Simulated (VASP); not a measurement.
A periodic (001) film of ZnSe (zinc blende) under uniaxial in-plane strain, normal axis and ions relaxed with PBEsol. Gaps from mBJ in VASP (PAW), over mesh and path in the film cell's folded zone.

| strain (%) | gap (eV) |
|---|---|
| -1 | 2.799 |
| +1 | 2.788 |

Question: Take the line through the two rows and predict the gap at +2 %.

Answer: The slope is -0.006 eV per cent, which gives 2.793 + (-0.006)(+2) = 2.78 eV. The run gave 2.75 eV, -0.03 eV from the line.

Runs of the series that failed, ran out of time, didn't relax or are held back are left out.

The compound is ZnSe in the zinc blende structure.
